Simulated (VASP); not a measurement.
Computed with PBEsol GGA, VASP's PBE PAW potentials (set 64) (plane waves; VASP).

The input files of a VASP run:

INCAR:
```
LORBIT  =  11   # lm-projected
ICHARG  =  11   # fixed density
LASPH  =  .True.
GGA  =  PS   # PBEsol
PREC  =  Accurate
SIGMA  =  0.05   # width (eV)
ALGO  =  Normal   # blocked Davidson
EDIFF  =  1E-7
ISMEAR  =  0   # Gaussian
LCHARG  =  .False.
SYSTEM  =  BN
NELM  =  100   # most electronic steps
LWAVE  =  .False.
LREAL  =  .False.   # projection in real space or not
ENCUT  =  520   # plane-wave cut-off (eV)
```

POSCAR:
```
BN
1.8038590
  0.0000000000   0.9999999690   0.9999999690
  0.9999999690   0.0000000000   0.9999999690
  0.9999999690   0.9999999690   0.0000000000
B N
1 1
Cart
  0.0000000000   0.0000000000   0.0000000000
  0.4999999845   0.4999999845   0.4999999845
```

**KPOINTS**
```
k-points along high-symmetry lines
15
Line-mode
Reciprocal
  0.000000   0.000000   0.000000 ! GAMMA
 -0.500000  -0.500000   0.000000 ! X

 -0.500000  -0.500000   0.000000 ! X
 -0.375000  -0.375000   0.250000 ! U

 -0.375000   0.000000   0.375000 ! K
  0.000000   0.000000   0.000000 ! GAMMA

  0.000000   0.000000   0.000000 ! GAMMA
  0.000000   0.000000   0.500000 ! L

  0.000000   0.000000   0.500000 ! L
 -0.500000  -0.250000   0.250000 ! W

 -0.500000  -0.250000   0.250000 ! W
 -0.500000  -0.500000   0.000000 ! X
```

POTCAR, in this order: B N (PBE.64 set). Program: vasp_std. Read from the step before: CHGCAR.

The run wrote:

OSZICAR:
```
       N       E                     dE             d eps       ncg     rms          rms(c)
DAV:   1     0.104880704035E+02    0.10488E+02   -0.52835E+03  1464   0.989E+02
DAV:   2    -0.161330698050E+02   -0.26621E+02   -0.24990E+02  1928   0.166E+02
DAV:   3    -0.163264922976E+02   -0.19342E+00   -0.19342E+00  1808   0.175E+01
DAV:   4    -0.163266735046E+02   -0.18121E-03   -0.18121E-03  1944   0.403E-01
DAV:   5    -0.163266735649E+02   -0.60297E-07   -0.60297E-07  1672   0.669E-03
DAV:   6    -0.163266735650E+02   -0.94587E-10   -0.94632E-10  1840   0.193E-04
   1 F= -.16326674E+02 E0= -.16326674E+02  d E =-.927801E-13
```

OUTCAR:
```
 val. band max:        7.4374934466   @ k =   0.0000   0.0000   0.0000

 cond. band min:      11.7205650894   @ k =  -0.5000  -0.5000   0.0000



 k-point     1 :       0.0000    0.0000    0.0000
  band No.  band energies     occupation
      1     -12.8846      2.00000
      2       7.4375      2.00000
      3       7.4375      2.00000
      4       7.4375      2.00000
      5      16.2275      0.00000
      6      16.2275      0.00000
      7      16.2275      0.00000
      8      17.8028      0.00000

 k-point     2 :      -0.0357   -0.0357    0.0000
  band No.  band energies     occupation
      1     -12.8427      2.00000
      2       7.3230      2.00000
      3       7.3263      2.00000
      4       7.3263      2.00000
      5      16.1498      0.00000
      6      16.3734      0.00000
      7      16.3734      0.00000
      8      17.9403      0.00000

 k-point     3 :      -0.0714   -0.0714    0.0000
  band No.  band energies     occupation
      1     -12.7172      2.00000
      2       6.9947      2.00000
      3       7.0169      2.00000
      4       7.0169      2.00000
      5      15.9540      0.00000
      6      16.7866      0.00000
      7      16.7866      0.00000
      8      18.2922      0.00000

 k-point     4 :      -0.1071   -0.1071    0.0000
  band No.  band energies     occupation
      1     -12.5091      2.00000
      2       6.4894      2.00000
      3       6.5658      2.00000
      4       6.5658      2.00000
      5      15.6874      0.00000
      6      17.4088      0.00000
      7      17.4088      0.00000
      8      18.7450      0.00000

 k-point     5 :      -0.1429   -0.1429    0.0000
  band No.  band energies     occupation
      1     -12.2200      2.00000
      2       5.8500      2.00000
      3       6.0338      2.00000
      4       6.0338      2.00000
      5      15.3685      0.00000
      6      18.1774      0.00000
      7      18.1774      0.00000
      8      19.1727      0.00000
...
```

The density is held fixed in this step, so its total energy and stress have no physical meaning.

The structure was generated: BN was put into the zinc blende type (F-43m), which need not be its known phase. It was relaxed first.
